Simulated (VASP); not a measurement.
Computed with PBE GGA, VASP's PBE PAW potentials (set 64) (plane waves; VASP 6.6.1).

VASP input:

POSCAR:
```
SrTe
1
    0.0000000000     3.2306282688     3.2306282688
    3.2306282688     0.0000000000     3.2306282688
    3.2306282688     3.2306282688     0.0000000000
Sr Te
1 1
Direct
  0.0000000000   0.0000000000   0.0000000000
  0.5000000000   0.5000000000   0.5000000000
```

### KPOINTS
```
Automatic mesh
0
Gamma
 7 7 7
0 0 0
```

**INCAR**
```
ALGO = Normal
EDIFF = 1E-6
EDIFFG = -0.02
ENCUT = 500
GGA = PE
IBRION = 2
ISIF = 3
ISMEAR = 0
LASPH = .TRUE.
LCHARG = .FALSE.
LMAXMIX = 4
LREAL = .FALSE.
LWAVE = .FALSE.
NELM = 100
NSW = 40
PREC = Accurate
PSTRESS = 100
SIGMA = 0.05
SYSTEM = SrTe
```

POTCAR, in this order: Sr_sv Te (PBE.64 set). Program: vasp_std.

Output of the run:

File OSZICAR:
```
       N       E                     dE             d eps       ncg     rms          rms(c)
DAV:   1     0.725935136748E+02    0.72594E+02   -0.72072E+03   480   0.114E+03
DAV:   2    -0.391657318708E+01   -0.76510E+02   -0.72092E+02   588   0.205E+02
DAV:   3    -0.797148310995E+01   -0.40549E+01   -0.40275E+01   644   0.448E+01
DAV:   4    -0.822128773151E+01   -0.24980E+00   -0.24951E+00   792   0.975E+00
DAV:   5    -0.822286498519E+01   -0.15773E-02   -0.15771E-02   620   0.904E-01    0.183E+01
DAV:   6    -0.814477664940E+01    0.78088E-01   -0.14624E-01   580   0.243E+00    0.110E+01
DAV:   7    -0.814778161968E+01   -0.30050E-02   -0.17452E-01   624   0.306E+00    0.794E-01
DAV:   8    -0.814715332207E+01    0.62830E-03   -0.20965E-02   584   0.776E-01    0.279E-01
DAV:   9    -0.814739892355E+01   -0.24560E-03   -0.76694E-04   620   0.229E-01    0.965E-02
DAV:  10    -0.814752407183E+01   -0.12515E-03   -0.95964E-05   564   0.698E-02    0.276E-02
DAV:  11    -0.814754407928E+01   -0.20007E-04   -0.25183E-05   604   0.365E-02    0.112E-02
DAV:  12    -0.814754404864E+01    0.30635E-07   -0.65016E-07   476   0.521E-03
   1 F= -.39385300E+01 E0= -.39385300E+01  d E =-.393853E+01
       N       E                     dE             d eps       ncg     rms          rms(c)
DAV:   1    -0.942019564618E+01   -0.12727E+01   -0.45976E+01   552   0.531E+01    0.154E+01
DAV:   2    -0.798750544399E+01    0.14327E+01   -0.29279E+00   532   0.162E+01    0.528E+00
DAV:   3    -0.750079020798E+01    0.48672E+00   -0.16409E+00   836   0.857E+00    0.230E+00
DAV:   4    -0.752567301226E+01   -0.24883E-01   -0.45666E-02   812   0.154E+00    0.147E+00
DAV:   5    -0.754453681342E+01   -0.18864E-01   -0.22790E-02   764   0.801E-01    0.412E-01
DAV:   6    -0.754757933603E+01   -0.30425E-02   -0.97187E-03   788   0.587E-01    0.226E-01
DAV:   7    -0.754754637060E+01    0.32965E-04   -0.26428E-04   584   0.155E-01    0.993E-02
DAV:   8    -0.754754034029E+01    0.60303E-05   -0.25603E-05   768   0.394E-02    0.352E-02
DAV:   9    -0.754754010377E+01    0.23652E-06   -0.17122E-06   540   0.138E-02
   2 F= -.39489256E+01 E0= -.39489256E+01  d E =-.103957E-01
       N       E                     dE             d eps       ncg     rms          rms(c)
DAV:   1    -0.826970634741E+01   -0.72217E+00   -0.95406E+00   532   0.248E+01    0.635E+00
DAV:   2    -0.803094871487E+01    0.23876E+00   -0.90925E-01   708   0.740E+00    0.354E+00
DAV:   3    -0.792510107652E+01    0.10585E+00   -0.13760E-01   844   0.247E+00    0.313E+00
DAV:   4    -0.790585482645E+01    0.19246E-01   -0.63240E-02   796   0.151E+00    0.155E+00
DAV:   5    -0.790691704362E+01   -0.10622E-02   -0.30884E-02   800   0.102E+00    0.175E-01
DAV:   6    -0.790709094034E+01   -0.17390E-03   -0.45395E-04   560   0.190E-01    0.844E-02
DAV:   7    -0.790709247878E+01   -0.15384E-05   -0.48272E-05   768   0.562E-02    0.226E-02
DAV:   8    -0.790709350200E+01   -0.10232E-05   -0.14902E-06   476   0.768E-03    0.788E-03
DAV:   9    -0.790709333074E+01    0.17125E-06   -0.38139E-07   372   0.511E-03
   3 F= -.40271840E+01 E0= -.40271840E+01  d E =-.886541E-01
```

OUTCAR:
```
------------------------ aborting loop because EDIFF is reached ----------------------------------------
  FORCE on cell =-STRESS in cart. coord.  units (eV):
  Direction    XX          YY          ZZ          XY          YZ          ZX
  --------------------------------------------------------------------------------------
  Total        3.8549364      3.8549364      3.8549364     -0.0000000     -0.0000000     -0.0000000
  in kB       99.3563527     99.3563527     99.3563527     -0.0000000     -0.0000000     -0.0000000
  external PRESSURE =      -0.6436473 kB  Pullay stress =     100.0000000 kB
  volume of cell :       62.16
      direct lattice vectors                 reciprocal lattice vectors
     0.000000000  3.144131637  3.144131637    -0.159026421  0.159026421  0.159026421
     3.144131637  0.000000000  3.144131637     0.159026421 -0.159026421  0.159026421
     3.144131637  3.144131637 -0.000000000     0.159026421  0.159026421 -0.159026421
 POSITION                                       TOTAL-FORCE (eV/Angst)
 -----------------------------------------------------------------------------------
      0.00000      0.00000     -0.00000        -0.000000     -0.000000     -0.000000
      3.14413      3.14413      3.14413         0.000000      0.000000      0.000000
 -----------------------------------------------------------------------------------
    total drift:                                0.000000      0.000000      0.000000
  FREE ENERGIE OF THE ION-ELECTRON SYSTEM (eV)
  ---------------------------------------------------
  free  energy   TOTEN  =        -7.9070933307 eV

  energy  without entropy=       -7.9070933307  energy(sigma->0) =       -7.90709333
  enthalpy is  TOTEN    =        -4.0271840163 eV   P V=        3.8799093145

 reached required accuracy - stopping structural energy minimisation
```
(Selected blocks of OUTCAR.)

**CONTCAR**
```
SrTe
   1.00000000000000
     0.0000000000000000    3.1441316367368928    3.1441316367368928
     3.1441316367368928    0.0000000000000000    3.1441316367368928
     3.1441316367368928    3.1441316367368928   -0.0000000000000000
  Sr              Te
     1     1
Direct
     0.0000000000000000    0.0000000000000000    0.0000000000000000
     0.5000000000000000    0.5000000000000000    0.5000000000000000
```

Energy and stress use the plane-wave basis of the starting cell.

The compound is SrTe in the rock salt structure. This run relaxes it under an external pressure of 10 GPa. Symmetry was kept, so distortions that lower it aren't found.
